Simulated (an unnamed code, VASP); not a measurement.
**InS (In2S2 3 layers, AB): VASP beside the unnamed code**

One calculation is typed for both programs; each brings its own data sets. How far apart do they land? Of the first pair: The structure shown is the start of the unnamed-code relaxation below; VASP solves that cell, so the two are compared at the walk's first step.

Main program and level: unnamed code; plane waves, with VASP 6.6.1 beside it; PBE with D3(BJ).

## 1. Set-up

The cell holds 12 atoms: 6 S and 6 In. Cell: a = 3.900 Å, b = 3.900 Å, c = 73.038 Å, α = 90.0°, β = 90.0°, γ = 120.0°. Vacuum lies along c.

As a file:

```cif
data_structure
_symmetry_space_group_name_H-M 'P 1'
_symmetry_Int_Tables_number 1
_cell_length_a 3.9000
_cell_length_b 3.9000
_cell_length_c 73.0377
_cell_angle_alpha 90.000
_cell_angle_beta 90.000
_cell_angle_gamma 120.000
_cell_volume 962.07
loop_
_atom_site_label
_atom_site_type_symbol
_atom_site_fract_x
_atom_site_fract_y
_atom_site_fract_z
_atom_site_occupancy
S1 S 0.33333 0.66667 0.35598 1
S2 S 0.33333 0.66667 0.42461 1
S3 S 0.66667 0.33333 0.46569 1
S4 S 0.66667 0.33333 0.53431 1
S5 S 0.33333 0.66667 0.57539 1
S6 S 0.33333 0.66667 0.64402 1
In7 In 0.00000 0.00000 0.37085 1
In8 In 0.00000 0.00000 0.40974 1
In9 In 0.33333 0.66667 0.48056 1
In10 In 0.33333 0.66667 0.51944 1
In11 In 0.00000 0.00000 0.59026 1
In12 In 0.00000 0.00000 0.62915 1
```

## 2. The unnamed code: relaxation, PBE with D3(BJ)

The unnamed code runs on its default PAW (the set named soft_2) files.

The two programs are compared at the cell with which this relaxation starts, whose forces are those of its first step.

The input, input.yaml:

```yaml
crystal:
  lattice:
    - [3.9, 0.0, 0.0]
    - [-1.95, 3.3774990748, 0.0]
    - [0.0, 0.0, 73.0376682964]
  atoms:
    - { symbol: S, position: [0.3333333333, 0.6666666667, 0.3559806961] }
    - { symbol: In, position: [0.0, 0.0, 0.3708535429] }
    - { symbol: In, position: [0.0, 0.0, 0.4097375881] }
    - { symbol: S, position: [0.3333333333, 0.6666666667, 0.4246104349] }
    - { symbol: S, position: [0.6666666667, 0.3333333333, 0.4656851306] }
    - { symbol: In, position: [0.3333333333, 0.6666666667, 0.4805579773] }
    - { symbol: In, position: [0.3333333333, 0.6666666667, 0.5194420227] }
    - { symbol: S, position: [0.6666666667, 0.3333333333, 0.5343148694] }
    - { symbol: S, position: [0.3333333333, 0.6666666667, 0.5753895651] }
    - { symbol: In, position: [0.0, 0.0, 0.5902624119] }
    - { symbol: In, position: [0.0, 0.0, 0.6291464571] }
    - { symbol: S, position: [0.3333333333, 0.6666666667, 0.6440193039] }
  periodic: [true, true, false]
kpoints:
  mp_grid: { grid: [12, 12, 1] }
hamiltonian:
  xc: pbe
  dispersion: d3bj
scf:
  occupations: { method: fermi_dirac, width: 0.05 }
  convergence: { dr2_threshold: 1.0e-09 }
relax:
  f_tol: 0.004
  max_steps: 90
  cell: {}
output:
  write_potential: true
  write_density: true
  volumetric_format: npy
```

Launch:

```
$ dft run input.yaml --threads 4 --pin off --max-ram 8192MiB --backend cpu --events-out ev --progress --plain --runs-dir out
```

Numbers of over 12 decimals in the logs are rounded to 6 here.

Output:

```text
Warning: relax.cell: scf.convergence.dr2_threshold = 1e-9 eV is looser than the 1.24567018916e-10 eV advised for a relaxation that steers and ends on the stress (1e-10 eV for each atom of the cell: 12, times the square of relax.cell.stress_2d_tol = 0.05 N/m over 31.0 Å (the atoms' height at the walk's start and 5 Å past either face), 1.611e-2 GPa, over a crystal's default 0.05). What an SCF threshold leaves in a stress goes as its square root, and in the free energy as the threshold itself, and one threshold admits the most on a small cell: [figures from the program's tests cut] Set scf.convergence.dr2_threshold to 1.24567018916e-10 eV or tighter. [rest of the remark cut]
Engine: dft, x86_64-unknown-linux-gnu
Pseudopotentials: kind: paw
Pseudopotential: S, paw, valence charge 6, recommended cutoff 420 eV (normal), S.paw
Pseudopotential: In, paw, valence charge 13, recommended cutoff 420 eV (normal), In.paw
Functional definition: PBE
  parameter kappa = 0.804
  parameter beta = 0.066725
  exchange = pbe_x(kappa = kappa, mu = beta*pi^2/3)
  correlation = pbe_c(beta = beta)
Crystal: 12 atoms, lattice volume = 962.070 Å³
Basis set: ecut = 420 eV, 19037 PW (Γ), exchange–correlation on 54×54×1000 points (8 copies of the dense FFT grid, shifted against one another)
Bands: 69, of which v1, the nominal top of the filled ones, is band 57 counted from 1 (56 counted from 0)
Symmetry: 12 space group operations
Space group: P-6m2 (ITA 187), of the structure as read, at distance tolerance 9.9e-5 Å
k-points: 19 of 144 (time reversal used)
Non-local potential: S, projectors of the file, l = 0: 2, l = 1: 2, l = 2: 2
Non-local potential: In, projectors of the file, l = 0: 2, l = 1: 2, l = 2: 2, l = 3: 2
PAW form: soft (Blöchl's): semilocal exchange-correlation on the pseudo side does not see the compensation charge
PAW one-centre angular grid: S, 110 points (default); XC on 64 Gauss nodes
PAW one-centre angular grid: In, 590 points (default); XC on 64 Gauss nodes
Initial density: superposition of atomic densities (neutral atoms: chi_scale 0, normalization atom), corrected by the library's trained network
Initial wavefunctions: pseudopotential atomic-orbital guess
Functional: x = pbe(κ = 0.804, μ = 0.219515), c = pbe(β = 0.066725)
SCF iter   1: F=—  HF=-39008.624777 eV  |F-HF|=—  |Δ(HF+E_count)|=         —  Δρ=1.07e-3  dr2=3.28e-2  ethr=1.77e-3  ⟨swp⟩=12.1  Hψ=8078  notcnv=0  defer=15
preconditioner: auto → Resta (q_TF=auto, 1.912 Å⁻¹)  ε∞=1.9  [insulator: Δε(μ)=0.915 eV  Ē_g=13.497 eV  σ=0.050 eV  W_gap=1.00  n_scr=110 (ndim 8)  ℏωp=12.8 eV  f_vac=0.664  D(μ)=0.00/eV (n_scr^D=0)  ε∞_Penn≈1.9  vacuum switching on, ρ_ref=1.3e-2 e/Å³]
SCF iter   2: F=—  HF=-39008.621298 eV  |F-HF|=—  |Δ(HF+E_count)|=   3.48e-3  Δρ=5.06e-4  dr2=2.29e-2  ethr=2.87e-5  ⟨swp⟩=3.6  Hψ=3028  notcnv=0  defer=101
SCF iter   3: F=—  HF=-39008.619237 eV  |F-HF|=—  |Δ(HF+E_count)|=   2.06e-3  Δρ=2.96e-4  dr2=4.24e-3  ethr=2.01e-5  ⟨swp⟩=2.1  Hψ=1657  notcnv=0  defer=103
SCF iter   4: F=—  HF=-39008.619331 eV  |F-HF|=—  |Δ(HF+E_count)|=   9.46e-5  Δρ=1.68e-4  dr2=2.59e-4  ethr=3.72e-6  ⟨swp⟩=2.7  Hψ=1728  notcnv=0  defer=103
SCF iter   5: F=—  HF=-39008.619896 eV  |F-HF|=—  |Δ(HF+E_count)|=   5.65e-4  Δρ=5.98e-5  dr2=3.09e-5  ethr=2.27e-7  ⟨swp⟩=2.9  Hψ=2618  notcnv=0  defer=103
SCF iter   6: F=—  HF=-39008.619945 eV  |F-HF|=—  |Δ(HF+E_count)|=   4.90e-5  Δρ=1.70e-5  dr2=3.52e-6  ethr=2.71e-8  ⟨swp⟩=2.9  Hψ=2775  notcnv=0  defer=103
SCF iter   7: F=—  HF=-39008.619879 eV  |F-HF|=—  |Δ(HF+E_count)|=   6.56e-5  Δρ=5.31e-6  dr2=2.78e-7  ethr=3.09e-9  ⟨swp⟩=2.9  Hψ=2999  notcnv=0  defer=103
SCF iter   8: F=—  HF=-39008.619880 eV  |F-HF|=—  |Δ(HF+E_count)|=   5.58e-7  Δρ=2.28e-6  dr2=2.09e-7  ethr=2.44e-10  ⟨swp⟩=3.0  Hψ=2870  notcnv=0  defer=103
SCF iter   9: F=—  HF=-39008.619880 eV  |F-HF|=—  |Δ(HF+E_count)|=   1.57e-8  Δρ=7.83e-7  dr2=1.17e-8  ethr=1.84e-10  ⟨swp⟩=2.7  Hψ=2232  notcnv=0  defer=103
SCF iter  10: F=-39008.619880 eV  HF=-39008.619880 eV  |F-HF|=1.62e-9  |Δ(HF+E_count)|=   1.12e-8  Δρ=1.98e-7  dr2=4.68e-10  ethr=1.00e-12  ⟨swp⟩=9.3  Hψ=11869  notcnv=0
SCF 1 converged in 10 iterations: F = -39008.619880 eV  dr2 = 4.68e-10
  greatest PAW one-centre occupation: 0.982 electrons in one spin orbital (limit 2), on the In atom at site 1 (counted from 0), in its partial waves of l = 2
[...]
basis re-selected at this cell: Δ(F+E_penalty+E_count) = +6.774e-4 eV, ΔP = -0.003 N/m vs the last step (what re-selecting the basis moved, of the pressure what is left beyond the Pulay correction that the steps carried, after the strain that the cell walked since its last selection, with what the two solves' SCF thresholds leave and, on support functions, any second-order correction that the steps lacked; it is no m [...]
WARN: The output density's exchange-correlation potential varies sharply where the density is thin. Do not read a vacuum level from v_tot or v_xc, or from such a field of the output density. On a cell that repeats whose density bears no net charge and no dipole along the vacuum's axis use v_es (v_loc + v_h of the components); under efield.dipole_correction with no amplitude use v_es + v_field, which holds any externa [...]
SCF converged after 6 iterations
Free energy (F): -39008.793080 eV
Harris-Foulkes:  -39008.793080 eV  (|F-HF|=1.67e-10)
Internal energy: -39008.793080 eV  (E = F + TS)
E sigma→0 (E₀):  -39008.793080 eV
Entropy (-TS):   -0.000001 eV (-0.000 meV/atom)
Fermi energy:    -5.316971 eV
--- Per-component energies (eV) ---
  E_band       = -1792.180726
  E_kinetic    = 2095.124937
  E_local      = -943836.449903  (includes V_loc(G=0)·N_el)
  E_nonlocal   = 2377.158370
  E_hartree    = 470272.091839
  E_xc         = -1871.093963
  E_vxc        = -1115.988666  (∫ρ·V_xc dr)
  E_paw        = -28535.511345  (= ΣΔE_a)
  E_vpaw       = -1856.202525  (= ΣTr[D̂ρ^β])
  E_aug_tail   = 0.000166  (compensation charges beyond the density's cutoff)
  E_ewald      = 460492.972840
  E_disp       = -3.086021  (pairwise vdW)
  E_smearing   = -0.000001  (= −TS)
  E_closure    = 0.000000  (closes the sum)
  Σ components = -39008.793080   (vs F -39008.793080, Δ=0.00e0)
--- Forces (eV/Å), atoms counted from 1 ---
  atom   1  S      0.00000000     0.00000000    -0.00005911
  atom   2  In     0.00000000    -0.00000000    -0.00000374
  atom   3  In    -0.00000000    -0.00000000    -0.00007116
  atom   4  S      0.00000000     0.00000000    -0.00002129
  atom   5  S      0.00000000     0.00000000     0.00001727
  atom   6  In     0.00000000    -0.00000000    -0.00004467
  atom   7  In     0.00000000    -0.00000000     0.00004467
  atom   8  S      0.00000000     0.00000000    -0.00001727
  atom   9  S      0.00000000     0.00000000     0.00002129
  atom  10  In     0.00000000    -0.00000000     0.00007116
  atom  11  In     0.00000000    -0.00000000     0.00000374
  atom  12  S      0.00000000     0.00000000     0.00005911
  max |Σ_I F_I| component: 9.71e-17 eV/Å
--- 2D stress c σ (N/m, compression-positive) ---
       -0.002004       0.000000       0.000000
        0.000000      -0.002004       0.000000
        0.000000       0.000000       0.000000
  P = ½ c Tr σ = -0.0020 N/m
--- Band table (eV; the first three rows and the last of 19) ---
  k-point 0: bands = [... 53 lower, -7.0524, -6.9410, -6.5015, -5.9638, -4.8058, -4.4322, -4.0226, -3.1531, ... 8 higher]
  k-point 1: bands = [... 53 lower, -7.1144, -6.7472, -6.3842, -5.9461, -4.4357, -4.1663, -3.8329, -2.8346, ... 8 higher]
  k-point 2: bands = [... 53 lower, -7.2819, -6.6230, -6.3278, -6.0289, -3.8258, -3.6990, -3.5183, -2.5023, ... 8 higher]
  k-point 18: bands = [... 53 lower, -7.8052, -7.3119, -7.3073, -7.1345, -3.7398, -3.6787, -3.6531, -2.9209, ... 8 higher]
  the weakly bound empty levels are not read free of the cell's end (no_gap_told)
--- Relaxed structure (6 steps of the walk, 6 accepted, 1 SCFs on fresh bases) ---
  F+E_penalty+E_count = -39008.79308025 eV   max|allowed force component| = 7.116e-5 eV/Å   (the final SCF, on the basis selected at the relaxed cell)
  cell:  # Å, volume = 951.8355 Å³
    - [3.879200, 0.0, 0.0]
    - [-1.939600, 3.359486, 0.0]
    - [0.0, 0.0, 73.0376682964]
  atoms:
    - { symbol: S, position: [0.333333, 0.666667, 0.354383] }
    - { symbol: In, position: [-1.233581138292887e-17, -3.083952846216893e-17, 0.370689] }
    - { symbol: In, position: [-1.2335811382928871e-17, -3.083952846216893e-17, 0.408996] }
    - { symbol: S, position: [0.333333, 0.666667, 0.425202] }
    - { symbol: S, position: [0.666667, 0.333333, 0.464653] }
    - { symbol: In, position: [0.333333, 0.666667, 0.480856] }
    - { symbol: In, position: [0.333333, 0.666667, 0.519144] }
    - { symbol: S, position: [0.666667, 0.333333, 0.535347] }
    - { symbol: S, position: [0.333333, 0.666667, 0.574798] }
    - { symbol: In, position: [-1.233581138292887e-17, -3.083952846216893e-17, 0.591004] }
    - { symbol: In, position: [-1.233581138292887e-17, -3.083952846216893e-17, 0.629311] }
    - { symbol: S, position: [0.333333, 0.666667, 0.645617] }
```

Run time: 8.8 min. Hardware: 4 threads of Intel Xeon at 2.50GHz (Skylake/Cascade Lake), shared host; peak memory 2.2 GiB.

In the SCF lines HF is the Harris–Foulkes energy and dr2 the Hartree energy of the density residual, in eV; the loop may stop once dr2 is under the threshold and the program's other checks hold. Hψ counts applications of the Hamiltonian.

(Part 1 of 2 ends here.)

[Lines on the potential files, build, host, timing and source positions are cut from VASP's logs without a mark.]

[Logs are printed without paths, hosts, clocks, repeated set-up lines and the standing remarks that a program may print on its own settings, such as how far it seeks lower states.]

[Hosts, paths, dates, database ids (printed as entryN), source tags and the programs' standing remarks are cut or masked in the printed files.]

[VASP runs that did not converge can be left out without a line of their own.]
